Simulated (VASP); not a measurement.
Wanted: the native input for a VASP 6.6.1 run.

```yaml
Task: density of states
Functional: PBEsol
Potentials_or_basis: VASP PAW PBE potentials, release 64 (Y_sv, Au)
Cutoff: 520 eV
k_mesh: 8 × 8 × 8
Occupations: gaussian, width 0.05 eV
Spin: no spin polarisation
Dipole_correction: no
k_mesh_for_the_DOS: 12 × 12 × 12
Occupations_for_the_DOS: tetrahedron
Further_INCAR_settings: ALGO = Normal; EDIFF = 1e-06; NBANDS = 18
```

The system is YAu.

```
CELL_PARAMETERS angstrom
3.54647 0.00000 0.00000
0.00000 3.54647 0.00000
0.00000 0.00000 3.54647
ATOMIC_POSITIONS crystal
Y 0.00000 0.00000 0.00000
Au 0.50000 0.50000 0.50000
```

These files were run (other wordings do the same):

POSCAR

```
YAu
1.0
    3.5464658735      0.0000000000      0.0000000000
    0.0000000000      3.5464658735      0.0000000000
    0.0000000000      0.0000000000      3.5464658735
Y Au
1 1
Direct
    0.0000000000      0.0000000000      0.0000000000
    0.5000000000      0.5000000000      0.5000000000
```

INCAR.step1

```
SYSTEM = YAu
ALGO = Normal
EDIFF = 1E-6
ENCUT = 520
GGA = PS
ISIF = 2
ISMEAR = 0
LASPH = .TRUE.
LCHARG = .TRUE.
LMAXMIX = 4
LREAL = .FALSE.
LWAVE = .FALSE.
NBANDS = 18
NELM = 60
PREC = Accurate
SIGMA = 0.05
```

KPOINTS.step1

```
k-points
0
G
  8 8 8
  0 0 0
```

INCAR.step2

```
SYSTEM = YAu
ALGO = Normal
EDIFF = 1E-6
ENCUT = 520
GGA = PS
ICHARG = 11
ISIF = 2
ISMEAR = -5
LASPH = .TRUE.
LCHARG = .FALSE.
LMAXMIX = 4
LORBIT = 11
LREAL = .FALSE.
LWAVE = .FALSE.
NBANDS = 18
NEDOS = 2001
NELM = 60
PREC = Accurate
SIGMA = 0.05
```

KPOINTS.step2

```
k-points
0
G
  12 12 12
  0 0 0
```

Potentials or basis: VASP PAW PBE potentials, release 64 (Y_sv, Au).

The run is started by

```console
$ cat potpaw_PBE.64/Y_sv/POTCAR potpaw_PBE.64/Au/POTCAR > POTCAR
$ cp INCAR.step1 INCAR
$ cp KPOINTS.step1 KPOINTS
$ mpirun -np 1 vasp_std > vasp.out
$ cp INCAR.step2 INCAR
$ cp KPOINTS.step2 KPOINTS
$ mpirun -np 1 vasp_std > vasp.out
```

It gave:

```yaml
Valence_electrons_inside_the_program's_atomic_spheres: Y 9.55; Au 9.75
```

Caveat: spin-orbit coupling is left out, which moves the levels of the heavy elements.

It took 33 s on 1 thread of Intel(R) Xeon(R) Platinum 8488C (Sapphire Rapids) (shared host), peak memory 0.22 GiB.
